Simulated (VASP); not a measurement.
Output of a VASP run:

File OSZICAR:
```
       N       E                     dE             d eps       ncg     rms          rms(c)
DAV:   1     0.131401863321E+03    0.13140E+03   -0.86591E+03   300   0.448E+03
DAV:   2    -0.385482612254E+00   -0.13179E+03   -0.11466E+03   274   0.329E+02
DAV:   3    -0.191354465728E+02   -0.18750E+02   -0.18193E+02   316   0.132E+02
DAV:   4    -0.210800162323E+02   -0.19446E+01   -0.19261E+01   439   0.325E+01
DAV:   5    -0.211420535810E+02   -0.62037E-01   -0.61873E-01   365   0.676E+00    0.283E+01
DAV:   6    -0.230237141184E+02   -0.18817E+01   -0.14689E+01   314   0.598E+01    0.353E+01
DAV:   7    -0.219394930263E+02    0.10842E+01   -0.54922E+00   332   0.538E+01    0.206E+01
DAV:   8    -0.220325181594E+02   -0.93025E-01   -0.86751E-01   324   0.134E+01    0.122E+01
DAV:   9    -0.220043989001E+02    0.28119E-01   -0.40795E-01   286   0.148E+01    0.607E+00
DAV:  10    -0.220119963545E+02   -0.75975E-02   -0.15982E-01   330   0.545E+00    0.424E+00
DAV:  11    -0.219815803085E+02    0.30416E-01   -0.40262E-02   318   0.464E+00    0.312E+00
DAV:  12    -0.219809874954E+02    0.59281E-03   -0.83775E-03   389   0.157E+00    0.196E+00
DAV:  13    -0.219820536222E+02   -0.10661E-02   -0.68493E-03   297   0.182E+00    0.127E+00
DAV:  14    -0.219821314528E+02   -0.77831E-04   -0.15274E-03   360   0.470E-01    0.614E-01
DAV:  15    -0.219818359897E+02    0.29546E-03   -0.72355E-04   295   0.616E-01    0.323E-01
DAV:  16    -0.219818878106E+02   -0.51821E-04   -0.73864E-05   354   0.147E-01    0.245E-01
DAV:  17    -0.219819145535E+02   -0.26743E-04   -0.11425E-04   303   0.219E-01    0.110E-01
DAV:  18    -0.219819106591E+02    0.38944E-05   -0.31870E-05   360   0.644E-02    0.227E-02
DAV:  19    -0.219819107113E+02   -0.52243E-07   -0.26544E-06   287   0.317E-02
   1 F= -.21981911E+02 E0= -.21979010E+02  d E =-.580120E-02  mag=     7.0001
```

OUTCAR:
```
------------------------ aborting loop because EDIFF is reached ----------------------------------------
  FORCE on cell =-STRESS in cart. coord.  units (eV):
  Direction    XX          YY          ZZ          XY          YZ          ZX
  --------------------------------------------------------------------------------------
  Total       -1.9817671     -1.9817671     -1.9817671      0.0000000     -0.0000000      0.0000000
  in kB      -93.5263171    -93.5263171    -93.5263171      0.0000000     -0.0000000      0.0000000
  external PRESSURE =     -93.5263171 kB  Pullay stress =       0.0000000 kB
  volume of cell :       33.95
      direct lattice vectors                 reciprocal lattice vectors
     0.000000000  2.570000000  2.570000000    -0.194552529  0.194552529  0.194552529
     2.570000000  0.000000000  2.570000000     0.194552529 -0.194552529  0.194552529
     2.570000000  2.570000000  0.000000000     0.194552529  0.194552529 -0.194552529
  FREE ENERGIE OF THE ION-ELECTRON SYSTEM (eV)
  ---------------------------------------------------
  free  energy   TOTEN  =       -21.9819107113 eV

  energy  without entropy=      -21.9761095103  energy(sigma->0) =      -21.97901011

 total charge

# of ion       s       p       d       f       tot
--------------------------------------------------
    1        2.030   5.742   0.430   6.537  14.738
    2        1.578   3.417   0.000   0.000   4.995
--------------------------------------------------
tot          3.608   9.158   0.430   6.537  19.733

 magnetization (x)

# of ion       s       p       d       f       tot
--------------------------------------------------
    1       -0.007  -0.107   0.195   6.472   6.553
    2       -0.000  -0.108   0.000   0.000  -0.108
--------------------------------------------------
tot         -0.007  -0.215   0.195   6.472   6.445
```
(Selected blocks of OUTCAR.)

**POSCAR**
```
EuO
1
    0.0000000000     2.5700000000     2.5700000000
    2.5700000000     0.0000000000     2.5700000000
    2.5700000000     2.5700000000     0.0000000000
Eu O
1 1
Direct
  0.0000000000   0.0000000000   0.0000000000
  0.5000000000   0.5000000000   0.5000000000
```

### Question
Write an INCAR and KPOINTS that could have produced this output.

### Answer
This is not unique; one that fits is the input of the run itself, PBE GGA, plane waves, VASP's PBE PAW potentials (set 64).

**INCAR**
```
ALGO  =  Normal
EDIFF  =  1E-6
ENCUT  =  400
GGA  =  PE
ISIF  =  2
ISMEAR  =  -1
ISPIN  =  2
LASPH  =  T
LCHARG  =  F
LMAXMIX  =  6
LORBIT  =  11
LREAL  =  F
LWAVE  =  F
MAGMOM  =  7.0 0.0
NELM  =  100
PREC  =  Accurate
SIGMA  =  0.02
SYSTEM  =  EuO
```

### KPOINTS
```
Automatic mesh
0
Gamma
2 2 2
0 0 0
```

POTCAR, in this order: Eu O (PBE.64 set). Program: vasp_std.

At this cut-off the stress carries a Pulay error, which pulls relaxed volumes low.  The moments were started parallel, and other spin orders were not tried in this run.

The structure is a typed EuO crystal (Fm-3m). The cell was not relaxed at this level. The k-mesh is coarse (spacing up to 1.06 per Å, 2π included), so the numbers may not be converged in it. The run is one of a series of settings (KPOINTS 2×2×2 Γ-centred mesh against the base run), some of them coarse on purpose.
